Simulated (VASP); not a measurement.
All values below come from LDA (Ceperley-Alder, Perdew-Zunger), VASP's LDA PAW potentials (set 64) (plane waves; VASP).

VASP ran on this input.

INCAR:
```
! general
SYSTEM  = TlSe
PREC    = Accurate
ENCUT   = 400   ! plane-wave cut-off (eV)
LREAL   = .False.
LASPH   = .True.   ! aspherical one-centre terms
ICHARG  = 11

! electronic loop
EDIFF   = 1E-7
NELM    = 100   ! most electronic steps
ALGO    = Normal
LMAXMIX = 4

! smearing
ISMEAR  = 0
SIGMA   = 0.05   ! width (eV)

! output
LWAVE   = .False.
LCHARG  = .False.
LORBIT  = 11   ! lm-projected
```

File POSCAR:
```
TlSe
1
   -3.6125677553     3.6125677553     3.6042392661
    3.6125677553    -3.6125677553     3.6042392661
    3.6125677553     3.6125677553    -3.6042392661
Tl Se
4 4
Direct
  0.7435560469   0.2435560469   0.9871120937
  0.2435560469   0.2564439531   0.5000000000
  0.7564439531   0.7435560469   0.5000000000
  0.2564439531   0.7564439531   0.0128879063
  0.7500000000   0.7500000000   0.0000000000
  0.2500000000   0.2500000000   0.0000000000
  0.7500000000   0.2500000000   0.5000000000
  0.2500000000   0.7500000000   0.5000000000
```

### KPOINTS
```
k-points along high-symmetry lines
11
Line-mode
Reciprocal
  0.000000   0.000000   0.000000 ! GAMMA
  0.000000   0.000000   0.500000 ! X

  0.000000   0.000000   0.500000 ! X
 -0.500000   0.500000   0.500000 ! M

 -0.500000   0.500000   0.500000 ! M
  0.000000   0.000000   0.000000 ! GAMMA

  0.000000   0.000000   0.000000 ! GAMMA
  0.440522   0.440522  -0.440522 ! Z

 -0.440522   0.559478   0.440522 ! Z_0
 -0.500000   0.500000   0.500000 ! M

  0.000000   0.000000   0.500000 ! X
  0.250000   0.250000   0.250000 ! P

  0.250000   0.250000   0.250000 ! P
  0.000000   0.500000   0.000000 ! N

  0.000000   0.500000   0.000000 ! N
  0.000000   0.000000   0.000000 ! GAMMA
```

POTCAR, in this order: Tl_d Se (LDA.64 set). Program: vasp_std. Read from the step before: CHGCAR.

The resulting files:

File OUTCAR:
```
 ion  position               nearest neighbor table
   1  0.744  0.244  0.987-   7 3.07   8 3.07   6 3.13   5 3.13   5 3.13   6 3.13   8 3.18   7 3.18
                             4 3.61   4 3.61   3 3.61   2 3.61   2 3.61   3 3.61
   2  0.244  0.256  0.500-   7 3.07   8 3.07   5 3.13   6 3.13   6 3.13   5 3.13   8 3.18   7 3.18
                             3 3.61   3 3.61   1 3.61   4 3.61   4 3.61   1 3.61
   3  0.756  0.744  0.500-   7 3.07   8 3.07   6 3.13   5 3.13   5 3.13   6 3.13   8 3.18   7 3.18
                             2 3.61   2 3.61   1 3.61   4 3.61   4 3.61   1 3.61
   4  0.256  0.756  0.013-   8 3.07   7 3.07   6 3.13   5 3.13   5 3.13   6 3.13   7 3.18   8 3.18
                             1 3.61   1 3.61   3 3.61   2 3.61   2 3.61   3 3.61
   5  0.750  0.750  0.000-   4 3.13   1 3.13   3 3.13   3 3.13   2 3.13   2 3.13   4 3.13   1 3.13
  LATTYP: Found a body centered tetragonal cell.
 ALAT       =     7.2251355106
 C/A-ratio  =     0.9976945791
 Subroutine PRICEL returns:
 Original cell was already a primitive cell.
 Subroutine GETGRP returns: Found 16 space group operations
The static configuration has the point symmetry C_4h.
 The point group associated with its full space group is D_4h.
The dynamic configuration has the point symmetry C_4h.
 Subroutine INISYM returns: Found 16 space group operations
   k-points           NKPTS =     88   k-points in BZ     NKDIM =     88   number of bands    NBANDS=     45
   number of dos      NEDOS =    301   number of ions     NIONS =      8
   total plane-waves  NPLWV =  74088
   dimension x,y,z NGX =    42 NGY =   42 NGZ =   42
   dimension x,y,z NGXF=    84 NGYF=   84 NGZF=   84
   ions per type =               4   4
   PREC   = accura    normal or accurate (medium, high low for compatibility)
   ISTART =      0    job   : 0-new  1-cont  2-samecut
   ICHARG =     11    charge: 1-file 2-atom 10-const
   ISPIN  =      1    spin polarized calculation?
   LNONCOLLINEAR =      F non collinear calculations
   LSORBIT =      F    spin-orbit coupling
   INIWAV =      1    electr: 0-lowe 1-rand  2-diag
   ENCUT  =  400.0 eV  29.40 Ry    5.42 a.u.  10.20 10.20 10.20*2*pi/ulx,y,z
   NELM   =    100;   NELMIN=  2; NELMDL= -5     # of ELM steps
   EDIFF  = 0.1E-06   stopping-criterion for ELM
   LREAL  =      F    real-space projection
   NLSPLINE    = F    spline interpolate recip. space projectors
   LMAXMIX     =    4 max onsite mixed and CHGCAR
   VOSKOWN=      0    Vosko Wilk Nusair interpolation
   EDIFFG = 0.1E-05   stopping-criterion for IOM
   NSW    =      0    number of steps for IOM
   NBLOCK =      1;   KBLOCK =      1    inner block; outer block
   IBRION =     -1    ionic relax: 0-MD 1-quasi-New 2-CG
   NFREE  =      0    steps in history (QN), initial steepest desc. (CG)
   ISIF   =      2    stress and relaxation
   ISYM   =      2    0-nonsym 1-usesym 2-fastsym
   TEIN   =    0.0    initial temperature
   TEBEG  =    0.0;   TEEND  =   0.0 temperature during run
   SMASS  =  -3.00    Nose mass-parameter (am)
   PSTRESS=    0.0 pullay stress
   NELECT =      76.0000    total number of electrons
   EFERMI =   0.00;   METHOD = LEGACY
   ISMEAR =     0;   SIGMA  =   0.05  broadening in eV -4-tet -1-fermi 0-gaus
   IALGO  =     38    algorithm
   LDIAG  =      T    sub-space diagonalisation (order eigenvalues)
   IMIX   =      4    mixing-type and parameters
     AMIX     =   0.40;   BMIX     =  1.00
     AMIX_MAG =   1.60;   BMIX_MAG =  1.00
     AMIN     =   0.10
   GGA     = CA    functional components
   VOSKOWN =     0    Vosko Wilk Nusair interpolation
   LHFCALC =     F    Hartree Fock is set to
   LHFONE  =     F    Hartree Fock one center treatment
   AEXX    =    0.0000 exact exchange contribution
   IVDW    =     0    specifies the selected vdW correction
   LEPSILON=     F    determine dielectric tensor
   LRPA    =     F    only Hartree local field effects (RPA)
  energy-cutoff  :      400.00
  volume of cell :      188.15
      direct lattice vectors                 reciprocal lattice vectors
    -3.612567755  3.612567755  3.604239266     0.000000000  0.138405709  0.138725529
     3.612567755 -3.612567755  3.604239266     0.138405709  0.000000000  0.138725529
     3.612567755  3.612567755 -3.604239266     0.138405709  0.138405709  0.000000000
 k-point     1 :   0.0000 0.0000 0.0000  plane waves:    3463
...
```

OSZICAR:
```
       N       E                     dE             d eps       ncg     rms          rms(c)
DAV:   1     0.391300732256E+03    0.39130E+03   -0.33558E+04  7984   0.127E+03
DAV:   2    -0.642324733460E+01   -0.39772E+03   -0.38907E+03  8956   0.291E+02
DAV:   3    -0.267859073795E+02   -0.20363E+02   -0.19691E+02  9269   0.534E+01
DAV:   4    -0.272171750720E+02   -0.43127E+00   -0.39898E+00  8773   0.669E+00
DAV:   5    -0.272283105247E+02   -0.11135E-01   -0.11065E-01  9099   0.866E-01
DAV:   6    -0.272285898441E+02   -0.27932E-03   -0.27886E-03  8847   0.126E-01
DAV:   7    -0.272285998550E+02   -0.10011E-04   -0.10008E-04  9131   0.187E-02
DAV:   8    -0.272286000342E+02   -0.17922E-06   -0.17925E-06  7397   0.289E-03
DAV:   9    -0.272286000411E+02   -0.68758E-08   -0.74315E-08  5532   0.578E-04
   1 F= -.27228600E+02 E0= -.27219744E+02  d E =-.177119E-01
```

OUTCAR:
```
 val. band max:        5.8335406697   @ k =  -0.2000   0.2000   0.2000

 cond. band min:       5.8355501663   @ k =   0.1322   0.1322  -0.1322



 k-point     1 :       0.0000    0.0000    0.0000
  band No.  band energies     occupation
      1      -7.9077      2.00000
      2      -6.8833      2.00000
      3      -6.8831      2.00000
      4      -6.8714      2.00000
      5      -5.3084      2.00000
      6      -5.3054      2.00000
      7      -5.1510      2.00000
      8      -5.1484      2.00000
      9      -5.1484      2.00000
     10      -5.0207      2.00000
     11      -5.0193      2.00000
     12      -5.0190      2.00000
     13      -5.0190      2.00000
     14      -5.0185      2.00000
     15      -5.0185      2.00000
     16      -4.9066      2.00000
     17      -4.9049      2.00000
     18      -4.9049      2.00000
     19      -4.7497      2.00000
     20      -4.7477      2.00000
     21      -4.7477      2.00000
     22      -4.2962      2.00000
     23      -4.2935      2.00000
     24      -4.2882      2.00000
     25       0.9798      2.00000
     26       1.0387      2.00000
     27       1.0387      2.00000
     28       1.2410      2.00000
     29       1.2953      2.00000
     30       1.2998      2.00000
     31       1.2998      2.00000
     32       1.3634      2.00000
     33       1.3634      2.00000
     34       1.4016      2.00000
     35       4.4293      2.00000
     36       4.4293      2.00000
     37       4.4499      2.00000
     38       5.8524      0.59603
     39       5.8524      0.59603
     40       5.8657      0.36399
     41      11.7188      0.00000
     42      11.7263      0.00000
     43      11.7330      0.00000
     44      11.7421      0.00000
     45      11.7795      0.00000

 k-point     2 :       0.0000    0.0000    0.0500
  band No.  band energies     occupation
      1      -7.8980      2.00000
      2      -6.8828      2.00000
      3      -6.8791      2.00000
      4      -6.8672      2.00000
...
```

The density is held fixed in this step, so its total energy and stress have no physical meaning. Unless said otherwise, spin-orbit coupling is left out, though it shifts the bands of the heavy elements here.

The compound is TlSe in the sg140 structure. It was relaxed first, which changed the volume by -17 %.
